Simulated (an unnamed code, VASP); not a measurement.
# SnSe2 in two plane-wave programs, part 2 of 3

Wanted: the spread between two codes on one cell, functional and k mesh. The cell is taken from a series of runs on this material, whose earlier steps may have relaxed, scaled, displaced or heated it; both programs get it as it stands.

VASP 6.6.1 and the unnamed code.

So far: The starting structure; the unnamed code: zone-centre phonons, PBE, pair 1.

### 3. VASP: zone-centre phonons, PBE, pair 1

Level of this step: PBE; plane waves and PAW (Sn_d, Se) (VASP).

The same cell, functional and mesh now go to VASP, with its own data sets.

Lines of VASP's logs that name or quote its potential files are left out.

File INCAR:

```
SYSTEM = SnSe2
PREC = Accurate
ENCUT = 500
EDIFF = 1E-08
NELM = 120
ISMEAR = 0
SIGMA = 0.01
LREAL = .FALSE.
ALGO = Normal
GGA = PE
NBANDS = 19
LORBIT = 11
LWAVE = .FALSE.
LCHARG = .FALSE.
ISIF = 2
IBRION = 8
LASPH = .TRUE.
GGA_COMPAT = .FALSE.
EFERMI = MIDGAP
NELMDL = -8
KPAR = 2
```

File POSCAR:

```
SnSe2
1.0
    4.0230610970      0.0000000000      0.0000000000
   -2.0115305485      3.4840731110      0.0000000000
    0.0000000000      0.0000000000     29.9272000000
Sn Se
1 2
Direct
    0.0000000000      0.0000000000      0.3341441899
    0.3333333333      0.6666666667      0.3857416688
    0.6666666667      0.3333333333      0.2825467110
```

File KPOINTS:

```
Automatic mesh
0
Gamma
9 9 1
0 0 0
```

Potentials, in the order of the species: Sn_d and Se (PBE family, release 64).

On the command line:

```console
$ mpirun -np 2 vasp_std
```

Numbers of over 12 decimals in the logs are rounded to 6 here.

What it wrote:

```text
[banner, memory and clock lines left out]
running    2 mpi-ranks, on    1 nodes
 distrk:  each k-point on    1 cores,    2 groups
 distr:  one band on    1 cores,    1 groups

 POSCAR found type information on POSCAR SnSe
 POSCAR found :  2 types and       3 ions
 LDA part: xc-table for (Slater+PW92), standard interpolation
 POSCAR, INCAR and KPOINTS ok, starting setup
 FFT: planning ... GRIDC
 FFT: planning ... GRID_SOFT
 FFT: planning ... GRID
 WAVECAR not read
 entering main loop
       N       E                     dE             d eps       ncg     rms          rms(c)
DAV:   1     0.172749945189E+03    0.17275E+03   -0.10051E+04   552   0.968E+02
DAV:   2     0.822360573778E+01   -0.16453E+03   -0.16133E+03   637   0.212E+02
DAV:   3    -0.115206495469E+02   -0.19744E+02   -0.19683E+02   564   0.831E+01
DAV:   4    -0.120747681134E+02   -0.55412E+00   -0.55305E+00   620   0.173E+01
DAV:   5    -0.120851913935E+02   -0.10423E-01   -0.10423E-01   656   0.251E+00
DAV:   6    -0.120853648280E+02   -0.17343E-03   -0.17343E-03   644   0.284E-01
DAV:   7    -0.120853676376E+02   -0.28096E-05   -0.28095E-05   692   0.367E-02
DAV:   8    -0.120853676976E+02   -0.59990E-07   -0.59781E-07   668   0.466E-03    0.435E+00
DAV:   9    -0.117927915326E+02    0.29258E+00   -0.69337E-01   699   0.789E+00    0.282E+00
DAV:  10    -0.117813335632E+02    0.11458E-01   -0.21851E-01   504   0.286E+00    0.594E-01
DAV:  11    -0.117785974990E+02    0.27361E-02   -0.24081E-02   531   0.147E+00    0.275E-01
DAV:  12    -0.117792272446E+02   -0.62975E-03   -0.24012E-03   504   0.334E-01    0.715E-02
DAV:  13    -0.117792447157E+02   -0.17471E-04   -0.11667E-04   705   0.920E-02    0.312E-02
DAV:  14    -0.117793035369E+02   -0.58821E-04   -0.70061E-05   492   0.445E-02    0.722E-03
[...]
DAV:  21    -0.117793876717E+02   -0.11897E-05   -0.83625E-09   515   0.435E-04    0.217E-04
DAV:  22    -0.117793887285E+02   -0.10569E-05   -0.79076E-09   461   0.311E-04    0.241E-04
DAV:  23    -0.117793892204E+02   -0.49186E-06   -0.11438E-08   480   0.329E-04    0.165E-04
DAV:  24    -0.117793893873E+02   -0.16689E-06    0.15443E-09   493   0.151E-04    0.390E-05
DAV:  25    -0.117793895277E+02   -0.14046E-06    0.12069E-09   413   0.103E-04    0.368E-05
DAV:  26    -0.117793895944E+02   -0.66711E-07    0.15623E-09   486   0.605E-05    0.263E-05
DAV:  27    -0.117793896237E+02   -0.29255E-07    0.17521E-09   414   0.433E-05    0.138E-05
DAV:  28    -0.117793896259E+02   -0.21646E-08    0.20322E-09   379   0.164E-05
   1 F= -.11779390E+02 E0= -.11779390E+02  d E =0.000000E+00
 Linear response reoptimize wavefunctions to high precision
DAV:   1    -0.117793896273E+02   -0.14766E-08    0.20309E-09   416   0.101E-05
DAV:   2    -0.117793896274E+02   -0.43656E-10    0.20431E-09   324   0.466E-06
DAV:   3    -0.117793896273E+02    0.72760E-10    0.20460E-09   318   0.283E-06
 Linear response DOF=           4
 Linear response progress:
  Degree of freedom:   1/  4
       N       E                     dE             d eps       ncg     rms          rms(c)
RMM:   1    -0.210030542734E+00   -0.21003E+00    0.62701E-01  1137   0.124E+01
RMM:   2    -0.215234153126E+00   -0.52036E-02   -0.14600E-02  1708   0.863E-01    0.762E-02
RMM:   3    -0.215063232064E+00    0.17092E-03   -0.12604E-03  1860   0.242E-01    0.399E-02
RMM:   4    -0.214796820097E+00    0.26641E-03   -0.13381E-04  1890   0.812E-02    0.205E-02
RMM:   5    -0.214650852746E+00    0.14597E-03   -0.25712E-05  1843   0.360E-02    0.572E-03
RMM:   6    -0.214646262581E+00    0.45902E-05   -0.32326E-06  2040   0.133E-02    0.268E-03
RMM:   7    -0.214657516021E+00   -0.11253E-04   -0.46128E-07  1956   0.520E-03    0.712E-04
RMM:   8    -0.214656379446E+00    0.11366E-05   -0.12730E-07  2080   0.200E-03    0.274E-04
RMM:   9    -0.214658315963E+00   -0.19365E-05   -0.35678E-08  1975   0.854E-04    0.347E-05
RMM:  10    -0.214658680443E+00   -0.36448E-06   -0.39581E-09  2168   0.373E-04    0.236E-05
RMM:  11    -0.214658793287E+00   -0.11284E-06   -0.34266E-08  2065   0.172E-04    0.188E-05
RMM:  12    -0.214658863272E+00   -0.69985E-07    0.74292E-09  2100   0.891E-05    0.801E-06
RMM:  13    -0.214658877114E+00   -0.13842E-07   -0.52052E-10  2036   0.489E-05    0.104E-06
RMM:  14    -0.214658871766E+00    0.53479E-08    0.24520E-09  2074   0.289E-05    0.804E-07
 first order change of Fermi-energy   0.73596E-04
 force on displaced ion       1 direction 1 :  -3.763   0.000   0.000
 Linear response progress:
  Degree of freedom:   2/  4
       N       E                     dE             d eps       ncg     rms          rms(c)
RMM:   1    -0.233788121228E+00   -0.23379E+00    0.73745E-01   572   0.134E+01
RMM:   2    -0.237912651017E+00   -0.41245E-02   -0.17012E-02   819   0.888E-01    0.105E-01
RMM:   3    -0.236932162500E+00    0.98049E-03   -0.19045E-03   907   0.276E-01    0.672E-02
RMM:   4    -0.236405857259E+00    0.52631E-03   -0.23625E-04   900   0.103E-01    0.382E-02
RMM:   5    -0.235880858899E+00    0.52500E-03   -0.14085E-04   896   0.733E-02    0.122E-02
RMM:   6    -0.235810590130E+00    0.70269E-04   -0.21106E-05   951   0.309E-02    0.596E-03
RMM:   7    -0.235884223387E+00   -0.73633E-04   -0.84970E-06   926   0.127E-02    0.136E-03
RMM:   8    -0.235869697731E+00    0.14526E-04   -0.99768E-07   939   0.584E-03    0.103E-03
RMM:   9    -0.235882908492E+00   -0.13211E-04   -0.15236E-06   927   0.269E-03    0.180E-04
RMM:  10    -0.235882771290E+00    0.13720E-06   -0.43217E-06  1005   0.115E-03    0.119E-04
RMM:  11    -0.235886131535E+00   -0.33602E-05   -0.86967E-07   901   0.102E-03    0.179E-04
RMM:  12    -0.235885652980E+00    0.47855E-06   -0.21379E-06   973   0.395E-04    0.156E-04
RMM:  13    -0.235883611112E+00    0.20419E-05   -0.19813E-07   916   0.365E-04    0.322E-05
RMM:  14    -0.235883660745E+00   -0.49632E-07    0.11894E-07   976   0.119E-04    0.201E-05
RMM:  15    -0.235883614714E+00    0.46031E-07   -0.39657E-08   907   0.702E-05    0.221E-05
RMM:  16    -0.235883450839E+00    0.16387E-06    0.13670E-07   958   0.471E-05    0.109E-05
RMM:  17    -0.235883602464E+00   -0.15162E-06   -0.46983E-08   914   0.367E-05    0.394E-06
RMM:  18    -0.235883571823E+00    0.30640E-07   -0.17155E-09   928   0.148E-05    0.239E-06
RMM:  19    -0.235883580112E+00   -0.82888E-08    0.39691E-08   907   0.163E-05    0.198E-06
 first order change of Fermi-energy   0.38191E-03
 force on displaced ion       1 direction 3 :  -0.000  -0.000 -13.151
 Linear response progress:
  Degree of freedom:   3/  4
       N       E                     dE             d eps       ncg     rms          rms(c)
RMM:   1    -0.800574442835E-01   -0.80057E-01    0.70892E-02  3604   0.137E+00
RMM:   2    -0.798195049116E-01    0.23794E-03   -0.22403E-03  2639   0.240E-01    0.858E-02
RMM:   3    -0.800131499149E-01   -0.19365E-03   -0.17560E-04  2945   0.724E-02    0.454E-02
RMM:   4    -0.803054644830E-01   -0.29231E-03   -0.67452E-05  3023   0.469E-02    0.730E-03
RMM:   5    -0.803180084099E-01   -0.12544E-04   -0.53783E-06  3169   0.147E-02    0.323E-03
RMM:   6    -0.803123938987E-01    0.56145E-05   -0.47442E-07  3234   0.379E-03    0.127E-03
RMM:   7    -0.803182872661E-01   -0.58934E-05   -0.14383E-08  3199   0.149E-03    0.362E-04
RMM:   8    -0.803200738684E-01   -0.17866E-05    0.37940E-07  3257   0.516E-04    0.733E-05
RMM:   9    -0.803198946740E-01    0.17919E-06    0.23720E-07  3313   0.188E-04    0.133E-05
RMM:  10    -0.803199554805E-01   -0.60806E-07   -0.83846E-08  3508   0.645E-05    0.892E-06
RMM:  11    -0.803199967325E-01   -0.41252E-07    0.53184E-08  3167   0.280E-05    0.328E-06
RMM:  12    -0.803200069738E-01   -0.10241E-07   -0.39943E-09  3569   0.117E-05    0.850E-07
RMM:  13    -0.803200061587E-01    0.81501E-09    0.29517E-09  2623   0.607E-06    0.298E-07
 first order change of Fermi-energy  -0.45135E-04
 force on displaced ion       2 direction 1 :  -2.484  -0.001   0.001
 Linear response progress:
  Degree of freedom:   4/  4
       N       E                     dE             d eps       ncg     rms          rms(c)
RMM:   1    -0.111984489374E+00   -0.11198E+00    0.66137E-02  1027   0.141E+00
RMM:   2    -0.110556123938E+00    0.14284E-02   -0.22954E-03   810   0.238E-01    0.850E-02
RMM:   3    -0.110365469057E+00    0.19065E-03   -0.25659E-04   886   0.857E-02    0.401E-02
RMM:   4    -0.110318609772E+00    0.46859E-04   -0.54267E-05   901   0.395E-02    0.221E-02
RMM:   5    -0.110313939400E+00    0.46704E-05   -0.26017E-05   895   0.276E-02    0.789E-03
RMM:   6    -0.110309708632E+00    0.42308E-05   -0.18747E-06   913   0.848E-03    0.341E-03
RMM:   7    -0.110307302244E+00    0.24064E-05   -0.41125E-07   893   0.367E-03    0.544E-04
RMM:   8    -0.110308749803E+00   -0.14476E-05   -0.75850E-08   867   0.140E-03    0.251E-04
RMM:   9    -0.110310229362E+00   -0.14796E-05   -0.61236E-08   911   0.777E-04    0.142E-04
RMM:  10    -0.110311549011E+00   -0.13196E-05   -0.27729E-07   874   0.565E-04    0.737E-05
RMM:  11    -0.110312599218E+00   -0.10502E-05    0.15090E-07   933   0.373E-04    0.483E-05
RMM:  12    -0.110313241339E+00   -0.64212E-06   -0.33996E-07   952   0.241E-04    0.261E-05
RMM:  13    -0.110313192191E+00    0.49148E-07    0.49641E-08   987   0.860E-05    0.122E-05
RMM:  14    -0.110313199745E+00   -0.75547E-08   -0.21808E-07   911   0.815E-05    0.737E-06
RMM:  15    -0.110313217949E+00   -0.18204E-07    0.13679E-09   956   0.425E-05    0.412E-06
RMM:  16    -0.110313235159E+00   -0.17210E-07    0.35558E-08   942   0.349E-05    0.232E-06
RMM:  17    -0.110313227072E+00    0.80871E-08    0.21841E-08   912   0.175E-05    0.143E-06
 first order change of Fermi-energy   0.80582E-01
 force on displaced ion       2 direction 3 :  -0.000   0.000  -7.100
 Linear response finished
```

Parts of OUTCAR (step 3):

```text
ion  position               nearest neighbor table
   1  0.000  0.000  0.334-   2 2.79   3 2.79   3 2.79   2 2.79   3 2.79   2 2.79
   2  0.333  0.667  0.386-   1 2.79   1 2.79   1 2.79
   3  0.667  0.333  0.283-   1 2.79   1 2.79   1 2.79

  LATTYP: Found a hexagonal cell.
 ALAT       =     4.0230610970
 C/A-ratio  =     7.4389126286

 Subroutine GETGRP returns: Found 12 space group operations
 (whereof  6 operations were pure point group operations)

The static configuration has the point symmetry C_3v.
 The point group associated with its full space group is D_3d.

 Found     12 irreducible k-points:

   k-points           NKPTS =     12   k-points in BZ     NKDIM =     12   number of bands    NBANDS=     19

   dimension x,y,z NGX =    30 NGY =   30 NGZ =  224
   dimension x,y,z NGXF=    60 NGYF=   60 NGZF=  448

   ENCUT  =  500.0 eV  36.75 Ry    6.06 a.u.   7.33  7.33 54.56*2*pi/ulx,y,z

   NELECT =      26.0000    total number of electrons

 k-points in reciprocal lattice and weights: Automatic mesh
   0.00000000  0.00000000  0.00000000       0.012
   0.11111111  0.00000000  0.00000000       0.074
   0.22222222  0.00000000  0.00000000       0.074
   0.33333333  0.00000000  0.00000000       0.074
   0.44444444  0.00000000  0.00000000       0.074
   0.11111111  0.11111111  0.00000000       0.074
   0.22222222  0.11111111  0.00000000       0.148
   0.33333333  0.11111111  0.00000000       0.148
   0.44444444  0.11111111  0.00000000       0.074
   0.22222222  0.22222222  0.00000000       0.074
   0.33333333  0.22222222  0.00000000       0.148
   0.33333333  0.33333333  0.00000000       0.025

 average (electrostatic) potential at core
       1-111.0507       2 -61.6143       3 -61.6143

  Total       -2.0768041     -2.0768041      0.0209350     -0.0000000      0.0000000     -0.0000000
  in kB       -7.9322454     -7.9322454      0.0799602     -0.0000000      0.0000000     -0.0000000
  external PRESSURE =      -5.2615102 kB  Pullay stress =       0.0000000 kB

  energy-cutoff  :      500.00
  volume of cell :      419.48
      direct lattice vectors                 reciprocal lattice vectors
     4.023061097  0.000000000  0.000000000     0.248566943  0.143510192  0.000000000
    -2.011530549  3.484073111  0.000000000     0.000000000  0.287020383  0.000000000
     0.000000000  0.000000000 29.927200000     0.000000000  0.000000000  0.033414419

 POSITION                                       TOTAL-FORCE (eV/Angst)
 -----------------------------------------------------------------------------------
      0.00000      0.00000     10.00000         0.000000      0.000000      0.000000
     -0.00000      2.32272     11.54417        -0.000000      0.000000      0.010408
      2.01153      1.16136      8.45583         0.000000      0.000000     -0.010408
 -----------------------------------------------------------------------------------
    total drift:                               -0.000000     -0.000000     -0.000014

 Eigenvectors and eigenvalues of the dynamical matrix
 ----------------------------------------------------

   1 f  =    6.886512 THz    43.269231 2PiTHz  229.709315 cm-1    28.480312 meV
             X         Y         Z           dx          dy          dz
      0.000000  0.000000 10.000000    -0.000000   -0.000000   -0.755600
     -0.000000  2.322715 11.544168    -0.000000   -0.000000    0.463178
      2.011531  1.161358  8.455832     0.000000    0.000000    0.463178

   2 f  =    4.858334 THz    30.525810 2PiTHz  162.056565 cm-1    20.092444 meV
             X         Y         Z           dx          dy          dz
      0.000000  0.000000 10.000000    -0.000000   -0.000000   -0.000000
     -0.000000  2.322715 11.544168    -0.000000   -0.000000    0.707107
      2.011531  1.161358  8.455832     0.000000    0.000000   -0.707107

   3 f  =    3.700685 THz    23.252092 2PiTHz  123.441579 cm-1    15.304798 meV
             X         Y         Z           dx          dy          dz
      0.000000  0.000000 10.000000    -0.000006   -0.752089    0.000000
     -0.000000  2.322715 11.544168     0.000004    0.466027   -0.000000
      2.011531  1.161358  8.455832     0.000004    0.466027    0.000000

   4 f  =    3.700685 THz    23.252092 2PiTHz  123.441579 cm-1    15.304798 meV
             X         Y         Z           dx          dy          dz
      0.000000  0.000000 10.000000     0.752089   -0.000006   -0.000000
     -0.000000  2.322715 11.544168    -0.466027    0.000004    0.000000
      2.011531  1.161358  8.455832    -0.466027    0.000004   -0.000000

   5 f  =    3.070297 THz    19.291247 2PiTHz  102.414096 cm-1    12.697724 meV
             X         Y         Z           dx          dy          dz
      0.000000  0.000000 10.000000    -0.000000   -0.000000   -0.000000
     -0.000000  2.322715 11.544168     0.000000   -0.707107   -0.000000
      2.011531  1.161358  8.455832    -0.000000    0.707107   -0.000000

   6 f  =    3.070297 THz    19.291247 2PiTHz  102.414096 cm-1    12.697724 meV
             X         Y         Z           dx          dy          dz
      0.000000  0.000000 10.000000     0.000000    0.000000    0.000000
     -0.000000  2.322715 11.544168    -0.707107   -0.000000   -0.000000
      2.011531  1.161358  8.455832     0.707107    0.000000    0.000000

   7 f/i=    0.000424 THz     0.002665 2PiTHz    0.014150 cm-1     0.001754 meV
             X         Y         Z           dx          dy          dz
      0.000000  0.000000 10.000000    -0.000000    0.000000   -0.655033
     -0.000000  2.322715 11.544168    -0.000000    0.000000   -0.534290
      2.011531  1.161358  8.455832    -0.000000    0.000000   -0.534290

   8 f/i=    0.019546 THz     0.122812 2PiTHz    0.651989 cm-1     0.080836 meV
             X         Y         Z           dx          dy          dz
      0.000000  0.000000 10.000000     0.560153   -0.347260   -0.000000
     -0.000000  2.322715 11.544168     0.451997   -0.280210   -0.000000
      2.011531  1.161358  8.455832     0.451997   -0.280210   -0.000000

   9 f/i=    0.019546 THz     0.122812 2PiTHz    0.651989 cm-1     0.080836 meV
             X         Y         Z           dx          dy          dz
      0.000000  0.000000 10.000000    -0.347260   -0.560153   -0.000000
     -0.000000  2.322715 11.544168    -0.280210   -0.451997   -0.000000
      2.011531  1.161358  8.455832    -0.280210   -0.451997   -0.000000

 ELASTIC MODULI CONTR FROM IONIC RELAXATION (kBar)
 Direction    XX          YY          ZZ          XY          YZ          ZX
 --------------------------------------------------------------------------------
 XX         -29.2712    -27.4632    -62.2664      0.0000     -6.0410      0.0000
 YY         -27.4632    -29.2712    -62.2664      0.0000      6.0410      0.0000
 ZZ         -62.2664    -62.2664   -136.6756      0.0000      0.0000      0.0000
 XY           0.0000      0.0000      0.0000     -0.9040     -0.0000     -7.7816
 YZ          -6.0410      6.0410      0.0000     -0.0000    -40.3680     -0.0000
 ZX           0.0000      0.0000      0.0000     -7.7816     -0.0000    -66.9830
 --------------------------------------------------------------------------------
```

### 4. Comparison

Known differences besides the potentials themselves: fixed occupations in the unnamed code, narrow Gaussian smearing in VASP; the unnamed code cuts the interaction across the vacuum, VASP repeats the sheet without a dipole correction; the data sets hold 46 valence electrons in the unnamed code (on its PAW soft_1 files) and 26 in VASP; the cutoff is 420 eV in the unnamed code and 500 eV in VASP. Total energies have different zeros and are not compared.

Both answers:

```
                  quantity  unnamed  VASP  difference
optical mode 1 to 2 (cm⁻¹)   102.3  102.4     -0.14 %
optical mode 3 to 4 (cm⁻¹)   123.7  123.4     +0.23 %
     optical mode 5 (cm⁻¹)   161.9  162.1     -0.07 %
     optical mode 6 (cm⁻¹)   229.1  229.7     -0.26 %
```

Modes are paired by rising frequency, not by their patterns, so a pair may set unlike modes beside each other; they are those without the splitting of longitudinal modes. Where the cell holds vacuum, a pressure given here is an average over it and none of the material.

(Part 2 of 3 ends here.)

[Lines on the potential files, build, host, timing and source positions are cut from VASP's logs without a mark.]

[Logs are printed without paths, hosts, clocks, repeated set-up lines and the standing remarks that a program may print on its own settings, such as how far it seeks lower states.]

[Hosts, paths, dates, database ids (printed as entryN), source tags and the programs' standing remarks are cut or masked in the printed files.]

[VASP runs that did not converge can be left out without a line of their own.]
